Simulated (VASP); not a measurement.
Calculation: r2SCAN meta-GGA, VASP's PBE PAW potentials (set 64) (plane waves; VASP).

Gaps are without spin-orbit coupling.

| Item | Value |
|---|---|
| volume per atom | 15.30 Å^3/atom |
| band gap (over mesh and band path) | 3.86 eV |
| smallest direct gap (over mesh and band path) | 5.07 eV |

Question: Which relaxed crystal gives these values?
A) Al2O3, R-3c (167)
B) BAs, F-43m (216)
C) Li2S, Fm-3m (225)
D) AlInSb2, P-4m2 (115)

Answer: C, Li2S, Fm-3m (225)
